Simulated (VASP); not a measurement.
Data:

```xyz
2
Lattice="1.7586 -3.0460 0.0000 1.7586 3.0460 0.0000 0.0000 0.0000 5.8272" Properties=species:S:1:pos:R:3 pbc="T T T"
Cd     1.7586     1.0153     1.4568
Cd     1.7586    -1.0153     4.3704
```

All values below come from vdW-DF2, VASP's PBE PAW potentials (set 64) (plane waves; VASP). Numerical set-up: 520 eV cut-off, 13×13×7 Γ-centred mesh, tetrahedra with Blöchl corrections, potentials Cd.

Problem. Tabulate the total density of states (states/eV per cell) against energy (eV; zero at the valence-band maximum or, without a gap, the Fermi level).

Solution. 
(E (eV), DOS (states/eV)): (-9.99, 0.00); (-9.48, 0.00); (-8.86, 0.00); (-8.35, 35.9); (-7.73, 0.00); (-7.22, 0.00); (-6.60, 0.00); (-6.08, 0.16); (-5.47, 0.33); (-4.96, 0.40); (-4.34, 0.51); (-3.82, 0.57); (-3.21, 0.65); (-2.69, 0.73); (-2.18, 0.91); (-1.56, 0.81); (-1.05, 0.82); (-0.43, 1.00); (0.08, 0.44); (0.70, 0.62); (1.21, 1.37); (1.83, 0.93); (2.34, 1.11); (2.96, 1.16); (3.47, 1.21)
Within 2 eV below the Fermi level the largest weight inside VASP's projection spheres is Cd s.

The compound is Cd in the hcp structure. It was relaxed first, which changed the volume by +44 %.
